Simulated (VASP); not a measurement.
OSZICAR of a VASP run on SnS2 (1T layered):

File OSZICAR:
```
...
DAV:   4    -0.131812505564E+02    0.58225E-03   -0.36620E-03  1368   0.597E-01    0.152E-01
DAV:   5    -0.131809419596E+02    0.30860E-03   -0.36152E-04  1886   0.213E-01    0.521E-02
DAV:   6    -0.131809343827E+02    0.75769E-05   -0.32748E-05  1473   0.614E-02    0.133E-02
DAV:   7    -0.131809360979E+02   -0.17152E-05   -0.33568E-06  1479   0.151E-02    0.312E-03
DAV:   8    -0.131809350882E+02    0.10097E-05   -0.50380E-07   778   0.817E-03    0.890E-04
DAV:   9    -0.131809348891E+02    0.19909E-06   -0.12083E-07   692   0.429E-03
   3 F= -.13180935E+02 E0= -.13180935E+02  d E =-.244836E-01
       N       E                     dE             d eps       ncg     rms          rms(c)
DAV:   1    -0.131898393563E+02   -0.89043E-02   -0.34787E-01  1430   0.642E+00    0.429E-01
DAV:   2    -0.131864763861E+02    0.33630E-02   -0.15782E-02  1584   0.156E+00    0.213E-01
DAV:   3    -0.131854392319E+02    0.10372E-02   -0.22693E-03  1587   0.728E-01    0.777E-02
DAV:   4    -0.131853360184E+02    0.10321E-03   -0.29315E-04  1888   0.224E-01    0.375E-02
DAV:   5    -0.131853179392E+02    0.18079E-04   -0.14722E-05  1735   0.426E-02    0.785E-03
DAV:   6    -0.131853159005E+02    0.20388E-05   -0.92692E-07   877   0.102E-02    0.185E-03
DAV:   7    -0.131853156776E+02    0.22282E-06   -0.37454E-07   717   0.854E-03
   4 F= -.13185316E+02 E0= -.13185316E+02  d E =-.438079E-02
       N       E                     dE             d eps       ncg     rms          rms(c)
DAV:   1    -0.132154527251E+02   -0.30137E-01   -0.20079E+00  1430   0.155E+01    0.104E+00
DAV:   2    -0.131962891932E+02    0.19164E-01   -0.90943E-02  1561   0.372E+00    0.519E-01
DAV:   3    -0.131903962787E+02    0.58929E-02   -0.12390E-02  1596   0.168E+00    0.200E-01
DAV:   4    -0.131897241156E+02    0.67216E-03   -0.18610E-03  1863   0.590E-01    0.847E-02
DAV:   5    -0.131896454200E+02    0.78696E-04   -0.10074E-04  1781   0.109E-01    0.188E-02
DAV:   6    -0.131896402445E+02    0.51755E-05   -0.70479E-06  1449   0.237E-02    0.484E-03
DAV:   7    -0.131896398167E+02    0.42776E-06   -0.56846E-07   842   0.833E-03
   5 F= -.13189640E+02 E0= -.13189640E+02  d E =-.870493E-02
       N       E                     dE             d eps       ncg     rms          rms(c)
DAV:   1    -0.132028088705E+02   -0.13169E-01   -0.59625E-01  1294   0.760E+00    0.633E-01
DAV:   2    -0.131965852245E+02    0.62236E-02   -0.37373E-02  1484   0.229E+00    0.334E-01
DAV:   3    -0.131939514321E+02    0.26338E-02   -0.45188E-03  1439   0.920E-01    0.168E-01
DAV:   4    -0.131934812729E+02    0.47016E-03   -0.12021E-03  1715   0.429E-01    0.568E-02
DAV:   5    -0.131934606324E+02    0.20640E-04   -0.13485E-04  1732   0.102E-01    0.245E-02
DAV:   6    -0.131934572080E+02    0.34244E-05   -0.96470E-06  1556   0.302E-02    0.545E-03
DAV:   7    -0.131934570730E+02    0.13497E-06   -0.21263E-06  1147   0.213E-02
   6 F= -.13193457E+02 E0= -.13193457E+02  d E =-.381726E-02
       N       E                     dE             d eps       ncg     rms          rms(c)
DAV:   1    -0.132831496690E+02   -0.89692E-01   -0.53013E+00  1278   0.230E+01    0.195E+00
DAV:   2    -0.132304441300E+02    0.52706E-01   -0.33453E-01  1473   0.661E+00    0.101E+00
DAV:   3    -0.132077985809E+02    0.22646E-01   -0.34584E-02  1426   0.236E+00    0.540E-01
DAV:   4    -0.132025469586E+02    0.52516E-02   -0.12763E-02  1704   0.135E+00    0.150E-01
DAV:   5    -0.132024047688E+02    0.14219E-03   -0.12491E-03  1648   0.333E-01    0.568E-02
DAV:   6    -0.132024053232E+02   -0.55439E-06   -0.79507E-05  1590   0.742E-02    0.172E-02
DAV:   7    -0.132024100016E+02   -0.46784E-05   -0.16904E-05  1392   0.618E-02    0.483E-03
DAV:   8    -0.132024115021E+02   -0.15006E-05   -0.30279E-06  1134   0.150E-02    0.327E-03
DAV:   9    -0.132024118482E+02   -0.34610E-06   -0.43503E-07   931   0.670E-03
   7 F= -.13202412E+02 E0= -.13202412E+02  d E =-.127720E-01
       N       E                     dE             d eps       ncg     rms          rms(c)
DAV:   1    -0.135077993953E+02   -0.30539E+00   -0.20557E+01  1276   0.460E+01    0.413E+00
DAV:   2    -0.133216847374E+02    0.18611E+00   -0.13182E+00  1450   0.130E+01    0.203E+00
DAV:   3    -0.132397041453E+02    0.81981E-01   -0.11142E-01  1381   0.407E+00    0.121E+00
DAV:   4    -0.132117984737E+02    0.27906E-01   -0.67210E-02  1627   0.283E+00    0.286E-01
DAV:   5    -0.132115362743E+02    0.26220E-03   -0.58383E-03  1421   0.709E-01    0.117E-01
DAV:   6    -0.132115388084E+02   -0.25341E-05   -0.38046E-04  1683   0.167E-01    0.518E-02
DAV:   7    -0.132115738761E+02   -0.35068E-04   -0.72150E-05  1348   0.111E-01    0.930E-03
DAV:   8    -0.132115847002E+02   -0.10824E-04   -0.15059E-05  1360   0.275E-02    0.929E-03
DAV:   9    -0.132115865884E+02   -0.18882E-05   -0.21586E-06  1250   0.150E-02    0.116E-03
DAV:  10    -0.132115867761E+02   -0.18765E-06   -0.24278E-07   894   0.448E-03
   8 F= -.13211587E+02 E0= -.13211587E+02  d E =-.219470E-01
       N       E                     dE             d eps       ncg     rms          rms(c)
DAV:   1    -0.132729495941E+02   -0.61363E-01   -0.41093E+00  1269   0.197E+01    0.170E+00
DAV:   2    -0.132342983832E+02    0.38651E-01   -0.25751E-01  1423   0.571E+00    0.855E-01
DAV:   3    -0.132172240765E+02    0.17074E-01   -0.25696E-02  1369   0.203E+00    0.471E-01
DAV:   4    -0.132128932772E+02    0.43308E-02   -0.10952E-02  1676   0.123E+00    0.133E-01
DAV:   5    -0.132128083051E+02    0.84972E-04   -0.10695E-03  1629   0.297E-01    0.527E-02
DAV:   6    -0.132128103953E+02   -0.20903E-05   -0.69154E-05  1557   0.672E-02    0.169E-02
DAV:   7    -0.132128171727E+02   -0.67773E-05   -0.17218E-05  1337   0.607E-02    0.481E-03
DAV:   8    -0.132128189828E+02   -0.18102E-05   -0.33118E-06  1172   0.141E-02    0.368E-03
DAV:   9    -0.132128193663E+02   -0.38345E-06   -0.46181E-07  1012   0.679E-03
   9 F= -.13212819E+02 E0= -.13212819E+02  d E =-.231795E-01
       N       E                     dE             d eps       ncg     rms          rms(c)
DAV:   1    -0.132198342680E+02   -0.70153E-02   -0.46953E-01  1276   0.651E+00    0.555E-01
DAV:   2    -0.132153199567E+02    0.45143E-02   -0.29202E-02  1413   0.199E+00    0.282E-01
DAV:   3    -0.132133344600E+02    0.19855E-02   -0.32859E-03  1376   0.774E-01    0.150E-01
DAV:   4    -0.132129102116E+02    0.42425E-03   -0.11052E-03  1687   0.399E-01    0.491E-02
DAV:   5    -0.132128976102E+02    0.12601E-04   -0.12378E-04  1629   0.957E-02    0.220E-02
DAV:   6    -0.132128957056E+02    0.19045E-05   -0.87521E-06  1515   0.263E-02    0.530E-03
DAV:   7    -0.132128959982E+02   -0.29258E-06   -0.23047E-06  1252   0.231E-02
  10 F= -.13212896E+02 E0= -.13212896E+02  d E =-.232562E-01
       N       E                     dE             d eps       ncg     rms          rms(c)
DAV:   1    -0.132448870860E+02   -0.31991E-01   -0.88908E-01  1496   0.148E+01    0.102E+00
DAV:   2    -0.132196197603E+02    0.25267E-01   -0.46776E-02  1511   0.365E+00    0.500E-01
DAV:   3    -0.132122708666E+02    0.73489E-02   -0.23445E-02  1498   0.241E+00    0.124E-01
DAV:   4    -0.132121410735E+02    0.12979E-03   -0.91330E-04  1414   0.310E-01    0.792E-02
DAV:   5    -0.132120273155E+02    0.11376E-03   -0.10533E-04  1799   0.111E-01    0.244E-02
DAV:   6    -0.132120179580E+02    0.93575E-05   -0.16868E-05  1497   0.573E-02    0.417E-03
DAV:   7    -0.132120183012E+02   -0.34312E-06   -0.95592E-07   994   0.103E-02
  11 F= -.13212018E+02 E0= -.13212018E+02  d E =0.877697E-03
       N       E                     dE             d eps       ncg     rms          rms(c)
DAV:   1    -0.132310870437E+02   -0.19069E-01   -0.47929E-01  1496   0.105E+01    0.765E-01
DAV:   2    -0.132170606597E+02    0.14026E-01   -0.26369E-02  1515   0.278E+00    0.371E-01
DAV:   3    -0.132131031776E+02    0.39575E-02   -0.12550E-02  1496   0.178E+00    0.939E-02
DAV:   4    -0.132130592965E+02    0.43881E-04   -0.49206E-04  1414   0.226E-01    0.636E-02
DAV:   5    -0.132130230202E+02    0.36276E-04   -0.57075E-05  1829   0.815E-02    0.180E-02
DAV:   6    -0.132130256888E+02   -0.26686E-05   -0.80758E-06  1499   0.379E-02    0.336E-03
DAV:   7    -0.132130258061E+02   -0.11725E-06   -0.52098E-07   863   0.662E-03
  12 F= -.13213026E+02 E0= -.13213026E+02  d E =-.129808E-03
       N       E                     dE             d eps       ncg     rms          rms(c)
DAV:   1    -0.132134566587E+02   -0.43097E-03   -0.38606E-02  1223   0.163E+00    0.138E-01
DAV:   2    -0.132131595606E+02    0.29710E-03   -0.28326E-03  1618   0.478E-01    0.720E-02
DAV:   3    -0.132130519939E+02    0.10757E-03   -0.24190E-04  1453   0.208E-01    0.392E-02
DAV:   4    -0.132130287324E+02    0.23262E-04   -0.36475E-05  1878   0.831E-02    0.144E-02
DAV:   5    -0.132130266825E+02    0.20500E-05   -0.66422E-06  1648   0.241E-02    0.634E-03
DAV:   6    -0.132130262507E+02    0.43182E-06   -0.71467E-07   680   0.100E-02
  13 F= -.13213026E+02 E0= -.13213026E+02  d E =-.444583E-06
       N       E                     dE             d eps       ncg     rms          rms(c)
DAV:   1    -0.132131924666E+02   -0.16578E-03   -0.97237E-03  1222   0.818E-01    0.689E-02
DAV:   2    -0.132131136718E+02    0.78795E-04   -0.71759E-04  1608   0.241E-01    0.363E-02
DAV:   3    -0.132130862135E+02    0.27458E-04   -0.61520E-05  1453   0.105E-01    0.197E-02
DAV:   4    -0.132130816507E+02    0.45628E-05   -0.92168E-06  1862   0.414E-02    0.731E-03
DAV:   5    -0.132130817912E+02   -0.14050E-06   -0.11028E-06   773   0.121E-02
  14 F= -.13213082E+02 E0= -.13213082E+02  d E =-.559851E-04
```

Q: Which electronic solver shows in the log?

A: It is blocked Davidson (ALGO = Normal, or the opening steps of other solvers). The INCAR had ALGO = Normal.

Q: Can the final energy be trusted as converged?

A: The run converged. It stopped with EDIFF = 1E-6, NELM = 100, NSW = 60 and EDIFFG = -0.01 after 14 ionic steps (PBE GGA, plane waves, VASP's PBE PAW potentials (set 64)). Energy and stress use the plane-wave basis of the starting cell. Without a dispersion term in the relaxation, distances and binding between the weakly bound layers, chains or molecules are unreliable, and so is what depends on them.

The compound is SnS2 in the 1T layered structure. This run relaxes it. Symmetry was kept, so distortions that lower it aren't found.
